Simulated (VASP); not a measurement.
Level of theory: PBE GGA, VASP's PBE PAW potentials (set 64) (plane waves; VASP 6.6.1).

A VASP calculation is set up with these files.

### INCAR
```
! general
SYSTEM  = K2S
PREC    = Accurate
ENCUT   = 500
LREAL   = F
LASPH   = T   ! aspherical one-centre terms

! electronic loop
EDIFF   = 1E-6   ! SCF stop (eV)
NELM    = 100   ! most electronic steps
ALGO    = Normal   ! blocked Davidson

! smearing
ISMEAR  = 0   ! Gaussian
SIGMA   = 0.05   ! width (eV)

! functional
GGA     = PE   ! PBE

! ions
IBRION  = 2
NSW     = 40   ! most ionic steps
ISIF    = 3
EDIFFG  = -0.02   ! ionic stop
PSTRESS = 300

! output
LWAVE   = F
LCHARG  = F
```

### POSCAR
```
K2S
1.0
  0.0000000000   3.1354051940   3.1354051940
  3.1354051940   0.0000000000   3.1354051940
  3.1354051940   3.1354051940   0.0000000000
K S
2 1
Cart
  1.5677025970   1.5677025970   1.5677025970
  4.7031077910   4.7031077910   4.7031077910
  3.1354051940   6.2708103880   3.1354051940
```

File KPOINTS:
```
Regular mesh
0
Gamma
  6 6 6
0 0 0
```

POTCAR, in this order: K_sv S (PBE.64 set). Program: vasp_std.

What VASP printed:

### OSZICAR
```
       N       E                     dE             d eps       ncg     rms          rms(c)
DAV:   1     0.174933878393E+03    0.17493E+03   -0.11727E+04   512   0.134E+03
DAV:   2     0.330070843539E+01   -0.17163E+03   -0.16745E+03   592   0.376E+02
DAV:   3    -0.824684249704E+01   -0.11548E+02   -0.11532E+02   960   0.748E+01
DAV:   4    -0.849425419439E+01   -0.24741E+00   -0.24739E+00   736   0.101E+01
DAV:   5    -0.849961145549E+01   -0.53573E-02   -0.53570E-02   872   0.112E+00    0.121E+01
DAV:   6    -0.699145818592E+01    0.15082E+01   -0.40087E+00   584   0.111E+01    0.102E+01
DAV:   7    -0.689722660917E+01    0.94232E-01   -0.15912E+00   688   0.580E+00    0.665E+00
DAV:   8    -0.693063944722E+01   -0.33413E-01   -0.42978E-01   632   0.429E+00    0.204E+00
DAV:   9    -0.690979916306E+01    0.20840E-01   -0.14585E-01   632   0.215E+00    0.480E-01
DAV:  10    -0.691268388046E+01   -0.28847E-02   -0.92637E-03   616   0.607E-01    0.426E-01
DAV:  11    -0.691255468309E+01    0.12920E-03   -0.13835E-03   776   0.250E-01    0.757E-02
DAV:  12    -0.691253749921E+01    0.17184E-04   -0.21605E-04   680   0.999E-02    0.206E-02
DAV:  13    -0.691255272629E+01   -0.15227E-04   -0.29128E-05   680   0.329E-02    0.237E-02
DAV:  14    -0.691255299110E+01   -0.26480E-06   -0.18453E-06   568   0.131E-02
   1 F= 0.46305266E+01 E0= 0.46305266E+01  d E =0.463053E+01
```

OUTCAR:
```
------------------------ aborting loop because EDIFF is reached ----------------------------------------
  FORCE on cell =-STRESS in cart. coord.  units (eV):
  Direction    XX          YY          ZZ          XY          YZ          ZX
  --------------------------------------------------------------------------------------
  Total       11.5315961     11.5315961     11.5315961     -0.0000000     -0.0000000      0.0000000
  in kB      299.7015488    299.7015488    299.7015488     -0.0000000     -0.0000000      0.0000000
  external PRESSURE =      -0.2984512 kB  Pullay stress =     300.0000000 kB
  volume of cell :       61.65
      direct lattice vectors                 reciprocal lattice vectors
     0.000000000  3.135405194  3.135405194    -0.159469022  0.159469022  0.159469022
     3.135405194  0.000000000  3.135405194     0.159469022 -0.159469022  0.159469022
     3.135405194  3.135405194  0.000000000     0.159469022  0.159469022 -0.159469022
  FREE ENERGIE OF THE ION-ELECTRON SYSTEM (eV)
  ---------------------------------------------------
  free  energy   TOTEN  =        -6.9125529911 eV

  energy  without entropy=       -6.9125529911  energy(sigma->0) =       -6.91255299
  enthalpy is  TOTEN    =         4.6305265503 eV   P V=       11.5430795414

 reached required accuracy - stopping structural energy minimisation
```
(Selected blocks of OUTCAR.)

The compound is K2S in the antifluorite structure. It was relaxed first under an external pressure of 30 GPa.
